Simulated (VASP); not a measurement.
VASP runs on MgO (space group Fm-3m) share one base input (PBE GGA, plane waves, VASP's PBE PAW potentials (set 64)) and change the settings named in each case.

**INCAR**
```
! general
SYSTEM = MgO
PREC   = Accurate
ENCUT  = 400   ! plane-wave cut-off (eV)
LREAL  = .FALSE.
LASPH  = .TRUE.   ! aspherical one-centre terms

! electronic loop
EDIFF  = 1E-6
NELM   = 100   ! most electronic steps
ALGO   = Normal

! smearing
ISMEAR = 0
SIGMA  = 0.01   ! width (eV)

! functional
GGA    = PE   ! PBE

! ions
ISIF   = 2

! output
LWAVE  = .FALSE.
LCHARG = .FALSE.
```

File KPOINTS:
```
Regular mesh
0
gamma
11 11 11
```

POSCAR:
```
MgO
1.0
  0.0000000000   2.0548500000   2.0548500000
  2.0548500000   0.0000000000   2.0548500000
  2.0548500000   2.0548500000   0.0000000000
Mg O
1 1
direct
  0.0000000000   0.0000000000   0.0000000000
  0.5000000000   0.5000000000   0.5000000000
```

POTCAR, in this order: Mg O (PBE.64 set). Program: vasp_std.

| change | E(σ→0) (eV/atom) | pressure (GPa) | −TS (eV) |
|---|---|---|---|
| base run | -5.9193 | 13.02 | 0.0000 |
| EDIFF = 1E-09, ENCUT = 560, KPOINTS 15×15×15 Γ-centred mesh | -5.9081 | 18.27 | 0.0000 |
| EDIFF = 1E-03, ENCUT = 280, GGA removed, ISMEAR = 1, SIGMA = 0.272, KPOINTS 8×8×8 Γ-centred mesh, POTCAR Mg O (LDA.64 set) | -6.7789 | -54.57 | 0.0026 |
| EDIFF = 1E-03, ENCUT = 320, GGA removed, ISMEAR = 1, SIGMA = 0.136, KPOINTS 6×6×6 Γ-centred mesh, POTCAR Mg O (LDA.64 set) | -6.7803 | -24.24 | 0.0002 |
| EDIFF = 1E-04, ENCUT = 200, KPOINTS 8×8×8 Γ-centred mesh shifted by (0.5, 0.5, 0.5) | -6.2163 | -158.32 | 0.0000 |
| EDIFF = 1E-03, ENCUT = 240, KPOINTS 3×3×3 Γ-centred mesh | -5.8962 | -94.53 | 0.0000 |
| EDIFF = 1E-03, ENCUT = 200, KPOINTS 2×2×2 Γ-centred mesh shifted by (0.5, 0.5, 0.5) | -6.1632 | -159.08 | 0.0000 |
| AEXX = 0.2, AGGAC = 0.81, AGGAX = 0.72, ALDAC = 0.19, GGA = B3, HFRCUT = -1, ISYM = 3, LHFCALC = .TRUE., PRECFOCK = Fast, KPOINTS 4×4×4 Γ-centred mesh | -6.8802 | 10.17 | 0.0000 |
| AEXX = 0.25, HFSCREEN = 0.2, ISYM = 3, LHFCALC = .TRUE., PRECFOCK = Fast, KPOINTS 2×2×2 Γ-centred mesh | -6.7559 | 13.33 | 0.0000 |
 Energies of different potentials or functionals have different zeros.  The pressures at 400 eV and below carry a Pulay error: the large negative values at 200 to 320 eV come from the low cutoff, not from a stretched crystal, and the energies there aren't converged either. The 560 eV run gives the sounder PBE pressure. The 2×2×2 and 3×3×3 meshes are too coarse for converged energies and pressures, and the two hybrid runs also differ from the base run in mesh (4×4×4 and 2×2×2 against 11×11×11), so their pressures don't show the effect of the functional alone.

Left out are runs that ran out of time, are held back, or changed the cell or the kind of run, fixed moments of cells without a moment, rows past the twelfth, gaps on odd meshes, pressures of charged cells and columns that move by less than the noise.

The structure comes from a computed database's MgO entry; how it stands against other phases isn't given here. The cell was not relaxed at this level, its lattice was scaled by up to 2.5 %.
